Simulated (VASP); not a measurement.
Method: vdW-DF-cx, VASP's PBE PAW potentials (set 64) (plane waves; VASP).

Input for VASP

**POSCAR**
```
ZrS2
1
    1.8363356710    -3.1806267039     0.0000000000
    1.8363356710     3.1806267039     0.0000000000
    0.0000000000     0.0000000000     5.8742065744
Zr S
1 2
Direct
  0.0000000000   0.0000000000   0.0000000000
  0.3333330000   0.6666670000   0.2511385674
  0.6666670000   0.3333330000   0.7488614326
```

**INCAR**
```
SYSTEM  =  ZrS2
PREC  =  Accurate; ENCUT  =  520; LREAL  =  .FALSE.
LASPH  =  .TRUE.
EDIFF  =  1E-7; NELM  =  100; ALGO  =  Normal
LMAXMIX  =  4
ISMEAR  =  0; SIGMA  =  0.05
GGA  =  CX; LUSE_VDW  =  .TRUE.; AGGAC  =  0.0
IBRION  =  2; NSW  =  30; ISIF  =  4
EDIFFG  =  -0.01
LWAVE  =  .FALSE.; LCHARG  =  .FALSE.
```

**KPOINTS**
```
Automatic mesh
0
Gamma
7 7 4
0 0 0
```

POTCAR, in this order: Zr_sv S (PBE.64 set). Program: vasp_std.

Output

**OSZICAR**
```
       N       E                     dE             d eps       ncg     rms          rms(c)
DAV:   1     0.182003166168E+03    0.18200E+03   -0.12133E+04   896   0.138E+03
DAV:   2    -0.823711715281E+01   -0.19024E+03   -0.18831E+03  1152   0.317E+02
DAV:   3    -0.182335810342E+02   -0.99965E+01   -0.98388E+01  1672   0.676E+01
DAV:   4    -0.183883801537E+02   -0.15480E+00   -0.15478E+00  1192   0.800E+00
DAV:   5    -0.183941821670E+02   -0.58020E-02   -0.58018E-02  1512   0.110E+00    0.162E+01
DAV:   6    -0.163619429237E+02    0.20322E+01   -0.88890E+00  1080   0.163E+01    0.825E+00
DAV:   7    -0.163033115690E+02    0.58631E-01   -0.62695E-01  1336   0.484E+00    0.374E+00
DAV:   8    -0.163058899345E+02   -0.25784E-02   -0.87158E-02  1264   0.202E+00    0.735E-01
DAV:   9    -0.163068221211E+02   -0.93219E-03   -0.10331E-02  1192   0.739E-01    0.467E-01
DAV:  10    -0.163071999783E+02   -0.37786E-03   -0.19717E-03  1344   0.350E-01    0.193E-01
DAV:  11    -0.163071454576E+02    0.54521E-04   -0.21946E-04  1200   0.999E-02    0.501E-02
DAV:  12    -0.163071745992E+02   -0.29142E-04   -0.73250E-05  1160   0.573E-02    0.289E-02
DAV:  13    -0.163071734447E+02    0.11545E-05   -0.33007E-06  1336   0.100E-02    0.157E-02
DAV:  14    -0.163071740345E+02   -0.58982E-06   -0.18540E-06  1200   0.769E-03    0.236E-03
DAV:  15    -0.163071741625E+02   -0.12801E-06   -0.20583E-07  1096   0.282E-03    0.836E-04
DAV:  16    -0.163071741960E+02   -0.33476E-07   -0.32054E-08   696   0.107E-03
   1 F= -.16307174E+02 E0= -.16307174E+02  d E =-.163072E+02
       N       E                     dE             d eps       ncg     rms          rms(c)
DAV:   1    -0.163135179065E+02   -0.63437E-02   -0.58409E-01   896   0.408E+00    0.584E-01
DAV:   2    -0.163145629020E+02   -0.10450E-02   -0.24807E-02  1016   0.975E-01    0.240E-01
DAV:   3    -0.163144355662E+02    0.12734E-03   -0.60841E-04  1416   0.165E-01    0.151E-01
DAV:   4    -0.163143920634E+02    0.43503E-04   -0.54253E-04  1024   0.137E-01    0.301E-02
DAV:   5    -0.163143868886E+02    0.51748E-05   -0.49762E-05  1040   0.460E-02    0.166E-02
DAV:   6    -0.163143848929E+02    0.19957E-05   -0.20135E-05  1072   0.252E-02    0.830E-03
DAV:   7    -0.163143851857E+02   -0.29279E-06   -0.19173E-06  1176   0.912E-03    0.123E-03
DAV:   8    -0.163143851521E+02    0.33572E-07   -0.10745E-07   616   0.215E-03
   2 F= -.16314385E+02 E0= -.16314385E+02  d E =-.721096E-02
       N       E                     dE             d eps       ncg     rms          rms(c)
DAV:   1    -0.163161120336E+02   -0.17268E-02   -0.61461E-01   896   0.418E+00    0.602E-01
DAV:   2    -0.163171835129E+02   -0.10715E-02   -0.25916E-02  1016   0.100E+00    0.249E-01
DAV:   3    -0.163170452809E+02    0.13823E-03   -0.64363E-04  1416   0.169E-01    0.157E-01
DAV:   4    -0.163169996014E+02    0.45679E-04   -0.56008E-04  1008   0.140E-01    0.305E-02
DAV:   5    -0.163169943818E+02    0.52196E-05   -0.51944E-05  1016   0.470E-02    0.172E-02
DAV:   6    -0.163169925353E+02    0.18466E-05   -0.20331E-05  1072   0.255E-02    0.855E-03
DAV:   7    -0.163169928000E+02   -0.26471E-06   -0.20507E-06  1168   0.934E-03    0.128E-03
DAV:   8    -0.163169927729E+02    0.27045E-07   -0.11505E-07   584   0.220E-03
   3 F= -.16316993E+02 E0= -.16316993E+02  d E =-.981858E-02
       N       E                     dE             d eps       ncg     rms          rms(c)
DAV:   1    -0.163226684613E+02   -0.56757E-02   -0.25755E-01   896   0.402E+00    0.421E-01
DAV:   2    -0.163189101788E+02    0.37583E-02   -0.16475E-02  1072   0.850E-01    0.211E-01
DAV:   3    -0.163183545492E+02    0.55563E-03   -0.13117E-03  1216   0.246E-01    0.888E-02
DAV:   4    -0.163182090371E+02    0.14551E-03   -0.38360E-04  1232   0.142E-01    0.283E-02
DAV:   5    -0.163182052633E+02    0.37737E-05   -0.44637E-05  1192   0.430E-02    0.128E-02
DAV:   6    -0.163182069457E+02   -0.16823E-05   -0.51115E-06  1160   0.148E-02    0.585E-03
DAV:   7    -0.163182076116E+02   -0.66593E-06   -0.14973E-06  1080   0.796E-03    0.217E-03
DAV:   8    -0.163182077329E+02   -0.12128E-06   -0.13965E-07   888   0.280E-03    0.105E-03
DAV:   9    -0.163182077356E+02   -0.26853E-08   -0.53032E-08   512   0.138E-03
   4 F= -.16318208E+02 E0= -.16318208E+02  d E =-.121496E-02
       N       E                     dE             d eps       ncg     rms          rms(c)
DAV:   1    -0.163202498402E+02   -0.20421E-02   -0.10182E-01   896   0.253E+00    0.264E-01
DAV:   2    -0.163187572920E+02    0.14925E-02   -0.65254E-03  1072   0.535E-01    0.133E-01
DAV:   3    -0.163185380068E+02    0.21929E-03   -0.51891E-04  1224   0.155E-01    0.558E-02
DAV:   4    -0.163184806599E+02    0.57347E-04   -0.15085E-04  1240   0.885E-02    0.179E-02
DAV:   5    -0.163184790812E+02    0.15787E-05   -0.17813E-05  1160   0.272E-02    0.808E-03
DAV:   6    -0.163184797561E+02   -0.67485E-06   -0.20417E-06  1168   0.934E-03    0.369E-03
DAV:   7    -0.163184800300E+02   -0.27398E-06   -0.59306E-07  1040   0.502E-03    0.136E-03
DAV:   8    -0.163184800746E+02   -0.44524E-07   -0.54077E-08   560   0.177E-03
   5 F= -.16318480E+02 E0= -.16318480E+02  d E =-.148730E-02
```

File OUTCAR:
```
------------------------ aborting loop because EDIFF is reached ----------------------------------------
  FORCE on cell =-STRESS in cart. coord.  units (eV):
  Direction    XX          YY          ZZ          XY          YZ          ZX
  --------------------------------------------------------------------------------------
  Total       -0.3940697     -0.3940697     -0.3674641      0.0000000      0.0000000      0.0000000
  in kB       -9.2010987     -9.2010988     -8.5798854      0.0000000      0.0000000      0.0000000
  external PRESSURE =      -8.9940277 kB  Pullay stress =       0.0000000 kB
  volume of cell :       68.62
      direct lattice vectors                 reciprocal lattice vectors
     1.826394482 -3.163408057 -0.000000000     0.273763420 -0.158057383  0.000000000
     1.826394482  3.163408057  0.000000000     0.273763420  0.158057383  0.000000000
    -0.000000000  0.000000000  5.938328023     0.000000000 -0.000000000  0.168397568
 POSITION                                       TOTAL-FORCE (eV/Angst)
 -----------------------------------------------------------------------------------
      0.00000      0.00000      0.00000        -0.000000     -0.000000      0.000000
      1.82639      1.05447      1.45828        -0.000000     -0.000000     -0.004457
      1.82639     -1.05447      4.48005         0.000000      0.000000      0.004457
 -----------------------------------------------------------------------------------
    total drift:                               -0.000000      0.000000      0.000000
  FREE ENERGIE OF THE ION-ELECTRON SYSTEM (eV)
  ---------------------------------------------------
  free  energy   TOTEN  =       -16.3184800746 eV

  energy  without entropy=      -16.3184800746  energy(sigma->0) =      -16.31848007

 reached required accuracy - stopping structural energy minimisation
```
(Selected blocks of OUTCAR.)

File CONTCAR:
```
ZrS2
   1.00000000000000
     1.8263944821067022   -3.1634080567706366   -0.0000000000000000
     1.8263944821067022    3.1634080567706366    0.0000000000000000
    -0.0000000000000000    0.0000000000000000    5.9383280232718203
  Zr              S
     1     2
Direct
     0.0000000000000000    0.0000000000000000    0.0000000000000000
     0.3333330000000032    0.6666669999999968    0.2455710435329012
     0.6666669999999968    0.3333330000000032    0.7544289564670987
```

The compound is ZrS2 in the 1T layered structure. This cell is one point of a volume scan, at 1.03 of the reference volume. Symmetry was kept, so distortions that lower it aren't found.
